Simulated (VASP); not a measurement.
VASP runs on VIr (space group P4/mmm) share one base input (PBEsol GGA, plane waves, VASP's PBE PAW potentials (set 64)) and change the settings named in each case.

KPOINTS:
```
K-points
0
G
10 10 7
0 0 0
```

### INCAR
```
ALGO  =  Normal
EDIFF  =  1E-6
ENCUT  =  300
GGA  =  PS
ISIF  =  2
ISMEAR  =  0
LASPH  =  T
LCHARG  =  F
LMAXMIX  =  6
LREAL  =  F
LWAVE  =  F
NELM  =  100
PREC  =  Accurate
SIGMA  =  0.136
SYSTEM  =  VIr
```

POSCAR:
```
VIr
7.265460
  0.3780903067   0.0000000000   0.0000000000
  0.0000000000   0.3780903067   0.0000000000
  0.0000000000   0.0000000000   0.5000000000
V Ir
1 1
direct
  0.5000000000   0.5000000000   0.5000000000
  0.0000000000   0.0000000000   0.0000000000
```

POTCAR, in this order: V_sv Ir (PBE.64 set). Program: vasp_std.

```csv
change,E(σ→0) (eV/atom),pressure (GPa),−TS (eV)
base run,-10.2367,-5.87,-0.0196
"GGA removed, POTCAR V_sv Ir (LDA.64 set)",-10.6266,-11.01,-0.0194
"GGA_COMPAT = .FALSE., LNONCOLLINEAR = .TRUE., LSORBIT = .TRUE., MAGMOM = 0.0 0.0 0.0 0.0 0.0 0.0, program vasp_ncl",(withheld),(withheld),(withheld)
KPOINTS 2×2×2 Γ-centred mesh,-9.5718,-2.93,-0.0211
```

**Question.** Some entries are withheld; supply them.

**Answer.** 
- GGA_COMPAT = .FALSE., LNONCOLLINEAR = .TRUE., LSORBIT = .TRUE., MAGMOM = 0.0 0.0 0.0 0.0 0.0 0.0, program vasp_ncl, E(σ→0) (eV/atom): -10.4310
- GGA_COMPAT = .FALSE., LNONCOLLINEAR = .TRUE., LSORBIT = .TRUE., MAGMOM = 0.0 0.0 0.0 0.0 0.0 0.0, program vasp_ncl, pressure (GPa): -5.68
- GGA_COMPAT = .FALSE., LNONCOLLINEAR = .TRUE., LSORBIT = .TRUE., MAGMOM = 0.0 0.0 0.0 0.0 0.0 0.0, program vasp_ncl, −TS (eV): -0.0216

Energies of different potentials or functionals have different zeros. At this cut-off the stress carries a Pulay error, which pulls relaxed volumes low.

The structure comes from a computed database's VIr entry (P4/mmm); how it stands against other phases isn't given here. The cell was not relaxed at this level, and it may have been scaled. The run is not spin-polarised, so no magnetic state was tried.
